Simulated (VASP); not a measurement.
OSZICAR of a VASP run on HfO₂ (space group Pnma):

### OSZICAR
```
       N       E                     dE             d eps       ncg     rms          rms(c)
DAV:   1     0.418948781042E+03    0.41895E+03   -0.53232E+04  2496   0.178E+03
DAV:   2    -0.286678861584E+03   -0.70563E+03   -0.68896E+03  3176   0.450E+02
DAV:   3    -0.319413766725E+03   -0.32735E+02   -0.32658E+02  2968   0.893E+01
DAV:   4    -0.319782331356E+03   -0.36856E+00   -0.36804E+00  3056   0.104E+01
DAV:   5    -0.319787930675E+03   -0.55993E-02   -0.55961E-02  3004   0.113E+00    0.112E+02
DAV:   6    -0.283723256082E+03    0.36065E+02   -0.76937E+01  2728   0.374E+01    0.875E+01
DAV:   7    -0.273317907305E+03    0.10405E+02   -0.11198E+01  2904   0.176E+01    0.282E+01
DAV:   8    -0.283178705282E+03   -0.98608E+01   -0.78549E+00  2812   0.153E+01    0.153E+01
DAV:   9    -0.271268845311E+03    0.11910E+02   -0.79144E+00  2704   0.120E+01    0.183E+01
DAV:  10    -0.273662837101E+03   -0.23940E+01   -0.37011E+00  2640   0.102E+01    0.338E+00
DAV:  11    -0.273652296433E+03    0.10541E-01   -0.62902E-02  3072   0.157E+00    0.142E+00
DAV:  12    -0.273710390644E+03   -0.58094E-01   -0.25112E-02  2920   0.868E-01    0.802E-01
DAV:  13    -0.273729334259E+03   -0.18944E-01   -0.17323E-02  2688   0.734E-01    0.128E-01
DAV:  14    -0.273727201773E+03    0.21325E-02   -0.14923E-03  2980   0.229E-01    0.153E-01
DAV:  15    -0.273729355724E+03   -0.21540E-02   -0.78762E-04  2672   0.186E-01    0.655E-02
DAV:  16    -0.273729059913E+03    0.29581E-03   -0.15360E-04  2744   0.937E-02    0.503E-02
DAV:  17    -0.273729173161E+03   -0.11325E-03   -0.30040E-05  2896   0.417E-02    0.390E-02
DAV:  18    -0.273729412841E+03   -0.23968E-03   -0.46932E-05  2656   0.516E-02    0.202E-02
DAV:  19    -0.273729444325E+03   -0.31483E-04   -0.67345E-06  2944   0.178E-02    0.844E-03
DAV:  20    -0.273729447100E+03   -0.27753E-05   -0.12693E-06  1704   0.917E-03    0.795E-03
DAV:  21    -0.273729448435E+03   -0.13346E-05   -0.69384E-07  1476   0.479E-03    0.444E-03
DAV:  22    -0.273729448777E+03   -0.34207E-06   -0.46616E-07  1456   0.407E-03
   1 F= -.27372945E+03 E0= -.27372945E+03  d E =-.273729E+03
       N       E                     dE             d eps       ncg     rms          rms(c)
DAV:   1    -0.274027642639E+03   -0.29819E+00   -0.94627E+00  2496   0.175E+01    0.121E+01
DAV:   2    -0.273762198277E+03    0.26544E+00   -0.12899E+00  2668   0.525E+00    0.263E+00
DAV:   3    -0.273716075444E+03    0.46123E-01   -0.37429E-02  2540   0.116E+00    0.122E+00
DAV:   4    -0.273704141130E+03    0.11934E-01   -0.40735E-02  2880   0.112E+00    0.100E+00
DAV:   5    -0.273679002205E+03    0.25139E-01   -0.31013E-02  2620   0.118E+00    0.630E-01
DAV:   6    -0.273683792086E+03   -0.47899E-02   -0.15468E-03  3120   0.211E-01    0.295E-01
DAV:   7    -0.273706284531E+03   -0.22492E-01   -0.71998E-03  2716   0.562E-01    0.108E-01
DAV:   8    -0.273707830524E+03   -0.15460E-02   -0.17928E-03  3320   0.241E-01    0.217E-01
DAV:   9    -0.273707776585E+03    0.53939E-04   -0.77703E-05  2928   0.573E-02    0.136E-01
DAV:  10    -0.273707806141E+03   -0.29556E-04   -0.50229E-05  2664   0.501E-02    0.116E-01
DAV:  11    -0.273707825852E+03   -0.19711E-04   -0.17098E-05  2688   0.245E-02    0.668E-02
DAV:  12    -0.273707830760E+03   -0.49078E-05   -0.19781E-06  1760   0.103E-02    0.491E-02
DAV:  13    -0.273707831360E+03   -0.60044E-06   -0.77524E-07  1412   0.579E-03
   2 F= -.27370783E+03 E0= -.27370783E+03  d E =0.216174E-01
       N       E                     dE             d eps       ncg     rms          rms(c)
DAV:   1    -0.273867898542E+03   -0.16007E+00   -0.36522E+00  2496   0.109E+01    0.740E+00
DAV:   2    -0.273763372374E+03    0.10453E+00   -0.48264E-01  2668   0.324E+00    0.162E+00
DAV:   3    -0.273745950884E+03    0.17421E-01   -0.15136E-02  2536   0.736E-01    0.746E-01
DAV:   4    -0.273741378861E+03    0.45720E-02   -0.14725E-02  2832   0.678E-01    0.625E-01
DAV:   5    -0.273737692896E+03    0.36860E-02   -0.10390E-02  2572   0.675E-01    0.399E-01
DAV:   6    -0.273737809722E+03   -0.11683E-03   -0.55035E-04  3176   0.122E-01    0.180E-01
DAV:   7    -0.273742465141E+03   -0.46554E-02   -0.26237E-03  2636   0.333E-01    0.509E-02
DAV:   8    -0.273742802559E+03   -0.33742E-03   -0.56463E-04  3280   0.130E-01    0.125E-01
DAV:   9    -0.273742772438E+03    0.30121E-04   -0.29678E-05  2860   0.394E-02    0.712E-02
DAV:  10    -0.273742804169E+03   -0.31731E-04   -0.22799E-05  2608   0.359E-02    0.604E-02
DAV:  11    -0.273742807770E+03   -0.36011E-05   -0.79205E-06  2564   0.159E-02    0.248E-02
DAV:  12    -0.273742810123E+03   -0.23531E-05   -0.69485E-07  1452   0.604E-03    0.201E-02
DAV:  13    -0.273742811218E+03   -0.10946E-05   -0.28225E-07  1360   0.366E-03    0.999E-03
DAV:  14    -0.273742811611E+03   -0.39363E-06   -0.64768E-08  1336   0.177E-03
   3 F= -.27374281E+03 E0= -.27374281E+03  d E =-.133628E-01
       N       E                     dE             d eps       ncg     rms          rms(c)
DAV:   1    -0.273743832963E+03   -0.10217E-02   -0.55456E-01  2496   0.394E+00    0.777E-01
DAV:   2    -0.273745401044E+03   -0.15681E-02   -0.21735E-02  3072   0.724E-01    0.326E-01
DAV:   3    -0.273745284735E+03    0.11631E-03   -0.56713E-04  2968   0.145E-01    0.188E-01
DAV:   4    -0.273745165348E+03    0.11939E-03   -0.33696E-04  2944   0.124E-01    0.423E-02
DAV:   5    -0.273745279049E+03   -0.11370E-03   -0.21265E-04  2604   0.108E-01    0.294E-02
DAV:   6    -0.273745269271E+03    0.97775E-05   -0.81632E-05  2648   0.653E-02    0.151E-02
DAV:   7    -0.273745306322E+03   -0.37051E-04   -0.28678E-05  2656   0.375E-02    0.640E-03
DAV:   8    -0.273745309239E+03   -0.29172E-05   -0.36318E-06  2540   0.119E-02    0.353E-03
DAV:   9    -0.273745309758E+03   -0.51823E-06   -0.20383E-07  1448   0.282E-03
   4 F= -.27374531E+03 E0= -.27374531E+03  d E =-.249815E-02
       N       E                     dE             d eps       ncg     rms          rms(c)
DAV:   1    -0.273745444618E+03   -0.13538E-03   -0.29524E-01  2496   0.287E+00    0.573E-01
DAV:   2    -0.273746289253E+03   -0.84463E-03   -0.11576E-02  3072   0.528E-01    0.241E-01
DAV:   3    -0.273746233494E+03    0.55759E-04   -0.30505E-04  2976   0.106E-01    0.138E-01
DAV:   4    -0.273746176565E+03    0.56928E-04   -0.17871E-04  2944   0.899E-02    0.306E-02
DAV:   5    -0.273746236451E+03   -0.59886E-04   -0.11031E-04  2612   0.772E-02    0.215E-02
DAV:   6    -0.273746231461E+03    0.49905E-05   -0.40820E-05  2644   0.460E-02    0.109E-02
DAV:   7    -0.273746249615E+03   -0.18154E-04   -0.14607E-05  2624   0.267E-02    0.467E-03
DAV:   8    -0.273746251221E+03   -0.16060E-05   -0.19015E-06  1836   0.875E-03    0.241E-03
DAV:   9    -0.273746251582E+03   -0.36094E-06   -0.22806E-07  1420   0.288E-03
   5 F= -.27374625E+03 E0= -.27374625E+03  d E =-.343997E-02
       N       E                     dE             d eps       ncg     rms          rms(c)
DAV:   1    -0.273742726313E+03    0.35249E-02   -0.11809E+00  2496   0.574E+00    0.116E+00
DAV:   2    -0.273746063283E+03   -0.33370E-02   -0.46466E-02  3072   0.106E+00    0.489E-01
DAV:   3    -0.273745802483E+03    0.26080E-03   -0.12395E-03  2980   0.215E-01    0.280E-01
DAV:   4    -0.273745542226E+03    0.26026E-03   -0.73437E-04  2940   0.182E-01    0.630E-02
DAV:   5    -0.273745790125E+03   -0.24790E-03   -0.43207E-04  2616   0.153E-01    0.438E-02
DAV:   6    -0.273745756086E+03    0.34039E-04   -0.16458E-04  2648   0.925E-02    0.223E-02
DAV:   7    -0.273745837329E+03   -0.81243E-04   -0.65537E-05  2636   0.569E-02    0.991E-03
DAV:   8    -0.273745844309E+03   -0.69802E-05   -0.83447E-06  2744   0.180E-02    0.533E-03
DAV:   9    -0.273745845087E+03   -0.77860E-06   -0.46880E-07  1604   0.415E-03
   6 F= -.27374585E+03 E0= -.27374585E+03  d E =-.303348E-02
       N       E                     dE             d eps       ncg     rms          rms(c)
DAV:   1    -0.273745200552E+03    0.64376E-03   -0.55010E-01  2496   0.392E+00    0.793E-01
DAV:   2    -0.273746646817E+03   -0.14463E-02   -0.21631E-02  3080   0.723E-01    0.336E-01
DAV:   3    -0.273746474536E+03    0.17228E-03   -0.57415E-04  2984   0.147E-01    0.190E-01
DAV:   4    -0.273746304569E+03    0.16997E-03   -0.34401E-04  2940   0.126E-01    0.402E-02
DAV:   5    -0.273746425706E+03   -0.12114E-03   -0.21166E-04  2616   0.108E-01    0.285E-02
DAV:   6    -0.273746424178E+03    0.15276E-05   -0.73620E-05  2644   0.618E-02    0.147E-02
DAV:   7    -0.273746453919E+03   -0.29741E-04   -0.24318E-05  2660   0.343E-02    0.610E-03
DAV:   8    -0.273746456628E+03   -0.27088E-05   -0.33215E-06  2428   0.115E-02    0.340E-03
DAV:   9    -0.273746456713E+03   -0.84731E-07   -0.25116E-07  1424   0.310E-03
   7 F= -.27374646E+03 E0= -.27374646E+03  d E =-.364510E-02
       N       E                     dE             d eps       ncg     rms          rms(c)
DAV:   1    -0.273747095795E+03   -0.63917E-03   -0.34135E-01  2496   0.308E+00    0.542E-01
DAV:   2    -0.273747232815E+03   -0.13702E-03   -0.97891E-03  3076   0.496E-01    0.269E-01
DAV:   3    -0.273747037151E+03    0.19566E-03   -0.61364E-04  2964   0.164E-01    0.953E-02
DAV:   4    -0.273747003105E+03    0.34046E-04   -0.24188E-04  2796   0.108E-01    0.245E-02
DAV:   5    -0.273747032802E+03   -0.29697E-04   -0.11922E-04  2592   0.869E-02    0.210E-02
DAV:   6    -0.273747046027E+03   -0.13225E-04   -0.41302E-05  2632   0.496E-02    0.138E-02
DAV:   7    -0.273747053522E+03   -0.74947E-05   -0.75261E-06  2744   0.174E-02    0.455E-03
DAV:   8    -0.273747054332E+03   -0.81027E-06   -0.17420E-06  1668   0.836E-03
   8 F= -.27374705E+03 E0= -.27374705E+03  d E =-.597619E-03
```

Task: Which electronic solver shows in the log?

Result: It is blocked Davidson (ALGO = Normal, or the opening steps of other solvers). The INCAR had ALGO = Normal.

Task: Can the final energy be trusted as converged?

Result: The run converged. It stopped with EDIFF = 1E-6, NELM = 100, NSW = 60 and EDIFFG = -0.02 after 8 ionic steps (r2SCAN meta-GGA, plane waves, VASP's PBE PAW potentials (set 64)).

The structure comes from a computed database's HfO2 entry (Pnma); how it stands against other phases isn't given here. This run relaxes it. Symmetry was kept, so distortions that lower it aren't found. The start is the result of an earlier pass.
